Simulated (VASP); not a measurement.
# GePd2 (Fm-3m) in VASP: further runs, part 2 of 2

VASP 6.6.1. The steps go on from the part before.

## (4) Single point, PBE

This run uses another cell than the first one, of 16.90 Å³/atom.

The input, INCAR:

```
PREC = Accurate
ENCUT = 500
EDIFF = 1E-6
ISMEAR = 0
SIGMA = 0.1
LREAL = False
LASPH = True
NELM = 120
ALGO = Normal
ISIF = 2
LWAVE = False
LCHARG = False
GGA = PE
NBANDS = 24
GGA_COMPAT = False
```

The input, KPOINTS:

```
Automatic mesh
0
Gamma
  6 6 6
```

The input, POSCAR:

```
GePd2
1.0
    0.0000000000      2.9374112055      2.9374112055
    2.9374112055      0.0000000000      2.9374112055
    2.9374112055      2.9374112055      0.0000000000
Ge Pd
1 2
Direct
    0.0000000000      0.0000000000      0.0000000000
    0.2500000000      0.2500000000      0.2500000000
    0.7500000000      0.7500000000      0.7500000000
```

Potentials or basis: VASP PAW PBE potentials, release 64 (Ge_d, Pd).

The run is started by

```
$ cat potpaw_PBE.64/Ge_d/POTCAR potpaw_PBE.64/Pd/POTCAR > POTCAR
$ mpirun -np 1 vasp_std > vasp.out
```

OUTCAR:

```text
PREC = Accurate
   ENCUT = 500
   EDIFF = 1E-6
   ISMEAR = 0
   LREAL = False
   LASPH = True
   NELM = 120
   ISIF = 2
   GGA = PE

 ion  position               nearest neighbor table
   1  0.000  0.000  0.000-   3 2.54   3 2.54   3 2.54   2 2.54   3 2.54   2 2.54   2 2.54   2 2.54

   2  0.250  0.250  0.250-   1 2.54   1 2.54   1 2.54   1 2.54   3 2.94   3 2.94   3 2.94   3 2.94
                             3 2.94   3 2.94
   3  0.750  0.750  0.750-   1 2.54   1 2.54   1 2.54   1 2.54   2 2.94   2 2.94   2 2.94   2 2.94
                             2 2.94   2 2.94

  LATTYP: Found a face centered cubic cell.
 ALAT       =     5.8748224110

  Lattice vectors:

 A1 = (   0.0000000000,   2.9374112055,   2.9374112055)
 A2 = (   2.9374112055,   0.0000000000,   2.9374112055)
 A3 = (   2.9374112055,   2.9374112055,   0.0000000000)

Analysis of symmetry for initial positions (statically):
=====================================================================
 Subroutine PRICEL returns:
 Original cell was already a primitive cell.

 Routine SETGRP: Setting up the symmetry group for a
 face centered cubic supercell.

 Subroutine GETGRP returns: Found 48 space group operations
 (whereof 48 operations were pure point group operations)
 out of a pool of 48 trial point group operations.

The static configuration has the point symmetry O_h .

Analysis of symmetry for dynamics (positions and initial velocities):
=====================================================================
 Subroutine PRICEL returns:
 Original cell was already a primitive cell.

 Routine SETGRP: Setting up the symmetry group for a
 face centered cubic supercell.

 Subroutine GETGRP returns: Found 48 space group operations
 (whereof 48 operations were pure point group operations)
 out of a pool of 48 trial point group operations.

The dynamic configuration has the point symmetry O_h .
[... 106 lines left out ...]
   EFERMI =   0.00;   METHOD = LEGACY
   ISMEAR =     0;   SIGMA  =   0.10  broadening in eV -4-tet -1-fermi 0-gaus
   EFERMI_NEDOS =   21; number of points for ismear=-14 and -15
   IALGO  =     38    algorithm
   IMIX   =      4    mixing-type and parameters
     AMIX     =   0.40;   BMIX     =  1.00
     AMIX_MAG =   1.60;   BMIX_MAG =  1.00
  volume/ion in A,a.u.               =      16.90       114.02
  Fermi-wavevector in a.u.,A,eV,Ry     =   1.433045  2.708062 27.941155  2.053617
  Thomas-Fermi vector in A             =   2.552606
   LORBIT       =      0    0 simple, 1 ext, 2 COOP (PROOUT), +10 PAW based schemes
   GGA     = PE    functional components
   LHFCALC =     F    Hartree Fock is set to
   AEXX    =    0.0000 exact exchange contribution
   IVDW    =     0    specifies the selected vdW correction
   LEPSILON=     F    determine dielectric tensor
   LRPA    =     F    only Hartree local field effects (RPA)
 non-spin polarized calculation
 Gauss-broadening in eV      SIGMA  =   0.10
  energy-cutoff  :      500.00
  volume of cell :       50.69
 maximum number of plane-waves:      1303
   NGX = 15   NGY = 15   NGZ = 15

 number of electron      33.9999991 magnetization

 Free energy of the ion-electron system (eV)
  ---------------------------------------------------
  ext. energy  EPLUGINS =         0.00000000
  ---------------------------------------------------
  free energy    TOTEN  =       -16.25444885 eV

  energy without entropy =      -16.24403840  energy(sigma->0) =      -16.24924362

 E-fermi :   8.4246     XC(G=0): -11.9942

 val. band max:        8.3973165602   @ k =   0.3333   0.1667   0.0000
 cond. band min:       8.5262996471   @ k =   0.5000   0.3333   0.0000
 fundamental gap:      0.1289830869
 Fermi energy:         8.4246296848

 k-point     1 :       0.0000    0.0000    0.0000
  band No.  band energies     occupation
      1     -16.4888      2.00000
      2     -16.4888      2.00000
      3     -16.4888      2.00000
      4     -16.4633      2.00000
      5     -16.4633      2.00000
      6      -2.6585      2.00000
[... 421 lines left out ...]
     23      18.0262      0.00000
     24      21.5280      0.00000

------------------------ aborting loop because EDIFF is reached ----------------------------------------

  FORCE on cell =-STRESS in cart. coord.  units (eV):
  Direction    XX          YY          ZZ          XY          YZ          ZX
  --------------------------------------------------------------------------------------
  -------------------------------------------------------------------------------------
  Total        0.1103013      0.1103013      0.1103013     -0.0000000     -0.0000000      0.0000000
  in kB        3.4863193      3.4863193      3.4863193     -0.0000000     -0.0000000      0.0000000
  external PRESSURE =       3.4863193 kB  Pullay stress =       0.0000000 kB

 VOLUME and BASIS-vectors are now :
 -----------------------------------------------------------------------------
  energy-cutoff  :      500.00
  volume of cell :       50.69
      direct lattice vectors                 reciprocal lattice vectors
     0.000000000  2.937411206  2.937411206    -0.170217911  0.170217911  0.170217911
     2.937411206  0.000000000  2.937411206     0.170217911 -0.170217911  0.170217911
     2.937411206  2.937411206  0.000000000     0.170217911  0.170217911 -0.170217911

 POSITION                                       TOTAL-FORCE (eV/Angst)
 -----------------------------------------------------------------------------------
      0.00000      0.00000      0.00000         0.000000     -0.000000     -0.000000
      1.46871      1.46871      1.46871        -0.000000     -0.000000      0.000000
      4.40612      4.40612      4.40612        -0.000000      0.000000     -0.000000
 -----------------------------------------------------------------------------------
    total drift:                                0.000000     -0.000000     -0.000000

  FREE ENERGIE OF THE ION-ELECTRON SYSTEM (eV)
  ---------------------------------------------------
  free  energy   TOTEN  =       -16.2544488451 eV

  energy  without entropy=      -16.2440383964  energy(sigma->0) =      -16.24924362
```

OSZICAR:

```text
N       E                     dE             d eps       ncg     rms          rms(c)
DAV:   1     0.249826456126E+03    0.24983E+03   -0.16751E+04   944   0.293E+03
DAV:   2     0.850549589188E+01   -0.24132E+03   -0.22697E+03   792   0.623E+02
DAV:   3    -0.161213933562E+02   -0.24627E+02   -0.24375E+02   904   0.119E+02
DAV:   4    -0.167688406700E+02   -0.64745E+00   -0.64731E+00   888   0.193E+01
DAV:   5    -0.167867587657E+02   -0.17918E-01   -0.17918E-01  1080   0.343E+00    0.928E+00
DAV:   6    -0.163319430021E+02    0.45482E+00   -0.18390E+00   816   0.117E+01    0.439E+00
DAV:   7    -0.162711229437E+02    0.60820E-01   -0.14902E-01   968   0.511E+00    0.273E+00
DAV:   8    -0.162549050792E+02    0.16218E-01   -0.22729E-02   992   0.161E+00    0.217E-01
DAV:   9    -0.162544507866E+02    0.45429E-03   -0.15028E-03  1064   0.647E-01    0.111E-01
DAV:  10    -0.162544431347E+02    0.76518E-05   -0.35214E-04  1088   0.280E-01    0.301E-02
DAV:  11    -0.162544487002E+02   -0.55655E-05   -0.15546E-05   904   0.513E-02    0.491E-03
DAV:  12    -0.162544488451E+02   -0.14487E-06   -0.94727E-07   648   0.118E-02
   1 F= -.16254449E+02 E0= -.16249244E+02  d E =-.104104E-01
```

stdout:

```text
POSCAR found type information on POSCAR GePd
 POSCAR found :  2 types and       3 ions
 scaLAPACK will be used
 LDA part: xc-table for (Slater+PW92), standard interpolation
 POSCAR, INCAR and KPOINTS ok, starting setup
 FFT: planning ... GRIDC
 FFT: planning ... GRID_SOFT
 FFT: planning ... GRID
 WAVECAR not read
 entering main loop
```

Run time: 20 s. Hardware: 1 thread of Intel Xeon (Emerald Rapids), shared host; peak memory 0.17 GiB.

What came out:

```
Free energy            : -16.2544 eV
Pressure               : 0.3 GPa
Band gap on the k mesh : zero (bands 17 and 18 overlap by 3.43 eV)
```

## (5) Single point, PBE, collinear spin

This run uses another cell than the first one, of 16.90 Å³/atom.

The input, INCAR:

```
SYSTEM = GePd2
PREC = Accurate
ENCUT = 500
EDIFF = 1E-6
ISMEAR = 0
SIGMA = 0.1
LREAL = .FALSE.
LASPH = .TRUE.
NELM = 200
ALGO = Normal
ISIF = 2
LWAVE = .FALSE.
LCHARG = .FALSE.
ISPIN = 2
MAGMOM = 0 1 1
LORBIT = 11
LMAXMIX = 4
GGA = PE
NBANDS = 28
GGA_COMPAT = .FALSE.
```

The input, KPOINTS:

```
Automatic mesh
0
G
  6 6 6
  0 0 0
```

POSCAR is that of step 4.

The run is started by

```
$ cat potpaw_PBE.64/Ge_d/POTCAR potpaw_PBE.64/Pd/POTCAR > POTCAR
$ mpirun -np 1 vasp_std > vasp.out
```

Run time: 49 s. Hardware: 1 thread of AMD EPYC (Zen 3), shared host; peak memory 0.17 GiB.

Results (log left out):

- Free energy: -16.2544 eV
- Pressure: 0.3 GPa
- Band gap on the k mesh: zero (filled and empty bands overlap)
- Net moment: 0.00 μB per cell
- Valence electrons inside the program's atomic spheres: Ge 12.39; Pd 9.49

Levels at points of the mesh, in eV from the Fermi level:
Spin up:
```tsv
k point	band 13	band 14	band 15	band 16	band 17	band 18	band 19	band 20	band 21	band 22
(0.00, 0.00, 0.00)	-2.16	-2.16	-1.25	-1.25	2.60	4.49	4.49	4.49	5.28	5.28
(0.50, 0.00, 0.00)	-3.13	-3.12	-3.12	-3.07	-2.34	3.17	3.17	3.88	6.98	6.98
(0.50, 0.50, 0.00)	-2.96	-2.96	-2.08	-1.31	-0.82	-0.82	-0.22	4.66	4.73	11.42
```
Spin down:
```tsv
k point	band 15	band 16	band 17	band 18	band 19	band 20
(0.00, 0.00, 0.00)	-1.25	-1.25	2.60	4.49	4.49	4.49
(0.50, 0.00, 0.00)	-3.12	-3.07	-2.34	3.17	3.17	3.88
(0.50, 0.50, 0.00)	-2.08	-1.31	-0.82	-0.82	-0.22	4.66
```

## (6) Summary

| task | spin | cell | gap on the mesh (eV) | pressure (GPa) |
| --- | --- | --- | --- | --- |
| relaxation of cell and atoms | off | relaxed from a = 3.870 Å, angles 60.0°, 3 atoms | none | 0.0 |
| single point | off | a = 3.870 Å, angles 60.0°, 3 atoms | none | 51.3 |
| single point | off | a = 4.154 Å, angles 60.0°, 3 atoms | none | 0.3 |
| single point | collinear | a = 4.154 Å, angles 60.0°, 3 atoms | none | 0.3 |

Alike in all rows: level PBE; potentials or basis VASP PAW PBE potentials, release 64 (Ge_d, Pd); k mesh 6 × 6 × 6; cutoff (eV) 500; smearing gaussian 0.1 eV.

Caveats: the volume moved by over 15 % at a fixed basis, so the end points are rough (at least some runs); the cell stands under pressure (at least some runs).

Total energies depend on the potentials used, so only differences within one code and one set of settings carry meaning.

The gap in the log of VASP goes by the Fermi energy; the results here count the filled bands.